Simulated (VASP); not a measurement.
Calculation: LDA (Ceperley-Alder, Perdew-Zunger), VASP's LDA PAW potentials (set 64) (plane waves; VASP).

VASP ran on this input.

### POSCAR
```
MnSb
1
    3.7932910000     0.0000000000     0.0000000000
   -1.8966450000     3.2850860000     0.0000000000
    0.0000000000     0.0000000000    12.7971440000
Mn Sb
4 4
Direct
  0.3333330000   0.6666670000   0.1250000000
  0.6666670000   0.3333330000   0.6250000000
  0.6666670000   0.3333330000   0.8750000000
  0.3333330000   0.6666670000   0.3750000000
  0.0000000000   0.0000000000   0.0000000000
  0.0000000000   0.0000000000   0.5000000000
  0.3333330000   0.6666670000   0.7500000000
  0.6666670000   0.3333330000   0.2500000000
```

**KPOINTS**
```
Automatic mesh
0
Gamma
4 4 1
0.5 0.5 0.5
```

### INCAR
```
# general
SYSTEM  = MnSb
PREC    = Accurate
ENCUT   = 300
LREAL   = F   # projection in real space or not
LASPH   = T   # aspherical one-centre terms

# electronic loop
EDIFF   = 1E-6
NELM    = 100
ALGO    = Normal   # blocked Davidson
LMAXMIX = 4   # l cut-off of mixed one-centre charges

# smearing
ISMEAR  = 1
SIGMA   = 0.136   # width (eV)

# spin
ISPIN   = 2   # spin-polarised
MAGMOM  = 4.0 4.0 4.0 4.0 0.0 0.0 0.0 0.0

# ions
ISIF    = 2   # forces and stress, cell fixed

# output
LWAVE   = F
LCHARG  = F
LORBIT  = 11
```

POTCAR, in this order: Mn_pv Sb (LDA.64 set). Program: vasp_std.

The resulting files:

### OSZICAR
```
       N       E                     dE             d eps       ncg     rms          rms(c)
DAV:   1     0.578448625950E+03    0.57845E+03   -0.28468E+04  1416   0.994E+02
DAV:   2    -0.168297864896E+02   -0.59528E+03   -0.56123E+03  1425   0.335E+02
DAV:   3    -0.597292773736E+02   -0.42899E+02   -0.41387E+02  1336   0.100E+02
DAV:   4    -0.610326670498E+02   -0.13034E+01   -0.12933E+01  1370   0.161E+01
DAV:   5    -0.610542796565E+02   -0.21613E-01   -0.21603E-01  1362   0.252E+00    0.221E+01
DAV:   6    -0.633092486640E+02   -0.22550E+01   -0.66090E+01  1339   0.553E+01    0.293E+01
DAV:   7    -0.567016858665E+02    0.66076E+01   -0.26586E+01  1276   0.405E+01    0.922E+00
DAV:   8    -0.570198985118E+02   -0.31821E+00   -0.16924E+00  1292   0.446E+00    0.383E+00
DAV:   9    -0.570336363817E+02   -0.13738E-01   -0.38477E-01  1332   0.393E+00    0.145E+00
DAV:  10    -0.570479938721E+02   -0.14357E-01   -0.29537E-02  1305   0.101E+00    0.826E-01
DAV:  11    -0.570512213419E+02   -0.32275E-02   -0.23754E-03  1421   0.248E-01    0.397E-01
DAV:  12    -0.570521288382E+02   -0.90750E-03   -0.26376E-04  1337   0.118E-01    0.225E-01
DAV:  13    -0.570523356662E+02   -0.20683E-03   -0.80154E-04  1329   0.176E-01    0.134E-01
DAV:  14    -0.570523991142E+02   -0.63448E-04   -0.18732E-04  1323   0.904E-02    0.529E-02
DAV:  15    -0.570524031548E+02   -0.40406E-05   -0.16274E-04  1324   0.760E-02    0.238E-02
DAV:  16    -0.570524037076E+02   -0.55283E-06   -0.98786E-06   945   0.178E-02
   1 F= -.57052404E+02 E0= -.57059081E+02  d E =0.200323E-01  mag=    12.4437
```

File OUTCAR:
```
------------------------ aborting loop because EDIFF is reached ----------------------------------------
  FORCE on cell =-STRESS in cart. coord.  units (eV):
  Direction    XX          YY          ZZ          XY          YZ          ZX
  --------------------------------------------------------------------------------------
  Total       -4.5311440     -4.5311430     -9.9423588     -0.0000007      0.0000000     -0.0000000
  in kB      -45.5242169    -45.5242067    -99.8904692     -0.0000069      0.0000000     -0.0000000
  external PRESSURE =     -63.6462976 kB  Pullay stress =       0.0000000 kB
  volume of cell :      159.47
      direct lattice vectors                 reciprocal lattice vectors
     3.793291000  0.000000000  0.000000000     0.263623329  0.152202977  0.000000000
    -1.896645000  3.285086000  0.000000000     0.000000000  0.304406034  0.000000000
     0.000000000  0.000000000 12.797144000     0.000000000  0.000000000  0.078142436
 POSITION                                       TOTAL-FORCE (eV/Angst)
 -----------------------------------------------------------------------------------
     -0.00000      2.19006      1.59964         0.000000     -0.000000      0.281099
      1.89665      1.09503      7.99822         0.000000      0.000000      0.281099
      1.89665      1.09503     11.19750        -0.000000      0.000000     -0.281099
     -0.00000      2.19006      4.79893        -0.000000      0.000000     -0.281099
      0.00000      0.00000      0.00000         0.000000      0.000000      0.000000
      0.00000      0.00000      6.39857         0.000000      0.000000      0.000000
     -0.00000      2.19006      9.59786         0.000000      0.000000      0.000000
      1.89665      1.09503      3.19929         0.000000     -0.000000      0.000000
 -----------------------------------------------------------------------------------
    total drift:                               -0.002818      0.001627     -0.000937
  FREE ENERGIE OF THE ION-ELECTRON SYSTEM (eV)
  ---------------------------------------------------
  free  energy   TOTEN  =       -57.0524037076 eV

  energy  without entropy=      -57.0724360551  energy(sigma->0) =      -57.05908116

 total charge

# of ion       s       p       d       tot
------------------------------------------
    1        0.286   6.205   5.123  11.614
    2        0.286   6.205   5.123  11.614
    3        0.286   6.205   5.123  11.614
    4        0.286   6.205   5.123  11.614
    5        1.140   1.321   0.054   2.515
    6        1.140   1.321   0.054   2.515
    7        1.145   1.307   0.056   2.507
    8        1.145   1.307   0.056   2.507
--------------------------------------------------
tot          5.714  30.076  20.712  56.502

 magnetization (x)

# of ion       s       p       d       tot
------------------------------------------
    1        0.048   0.019   3.041   3.108
    2        0.048   0.019   3.041   3.108
    3        0.048   0.019   3.041   3.108
    4        0.048   0.019   3.041   3.108
    5        0.003  -0.100   0.010  -0.087
    6        0.003  -0.100   0.010  -0.087
    7        0.008  -0.120   0.004  -0.108
    8        0.008  -0.120   0.004  -0.108
--------------------------------------------------
tot          0.213  -0.362  12.193  12.043
```
(Selected blocks of OUTCAR.)

OUTCAR:
```
 val. band max:        8.2668777180   @ k =   0.3750   0.1250   0.5000

 cond. band min:       8.4534259283   @ k =  -0.1250   0.1250   0.5000


 Fermi energy:         8.3669077608

 spin component 1

 k-point     1 :       0.1250    0.1250    0.5000
  band No.  band energies     occupation
      1     -40.7246      1.00000
      2     -40.7246      1.00000
      3     -40.7234      1.00000
      4     -40.7234      1.00000
      5     -40.7228      1.00000
      6     -40.7228      1.00000
      7     -40.7216      1.00000
      8     -40.7216      1.00000
      9     -40.6353      1.00000
     10     -40.6353      1.00000
     11     -40.6210      1.00000
     12     -40.6210      1.00000
     13      -2.8340      1.00000
     14      -2.8340      1.00000
     15      -1.5032      1.00000
     16      -1.5032      1.00000
     17       3.3076      1.00000
     18       3.3076      1.00000
     19       4.8350      1.00000
     20       4.8350      1.00000
     21       4.9497      1.00000
     22       4.9497      1.00000
     23       5.2229      1.00000
     24       5.2229      1.00000
     25       5.4828      1.00000
     26       5.4828      1.00000
     27       5.6064      1.00000
     28       5.6064      1.00000
     29       5.9632      1.00000
     30       5.9632      1.00000
     31       6.1677      1.00000
     32       6.1677      1.00000
     33       6.3587      1.00000
     34       6.3587      1.00000
     35       6.4279      1.00000
     36       6.4279      1.00000
     37       7.1670      1.00000
     38       7.1670      1.00000
     39       8.0227      1.00101
     40       8.0227      1.00101
     41       8.5183     -0.03323
     42       8.5183     -0.03323
     43       9.3217     -0.00000
     44       9.3217     -0.00000
     45      10.0995     -0.00000
     46      10.0995     -0.00000
     47      10.5505     -0.00000
     48      10.5505     -0.00000
     49      13.9244      0.00000
...
```

At this cut-off the stress carries a Pulay error, which pulls relaxed volumes low.  The moments were started parallel, and other spin orders were not tried in this run. Unless said otherwise, spin-orbit coupling is left out, though it shifts the bands of the heavy elements here.

The structure was generated: MnSb was put into an ordered model structure, which need not be its known phase. The cell was not relaxed at this level. The k-mesh is coarse (spacing up to 0.49 per Å, 2π included), so the numbers may not be converged in it. The space between the printed val. band max and cond. band min is no band gap: the cell is a metal, as its fractional total moment shows, and the few k-points miss where bands cross the Fermi level. The run is one of a series of settings (KPOINTS 4×4×1 Γ-centred mesh shifted by (0.5, 0.5, 0.5) against the base run), some of them coarse on purpose.
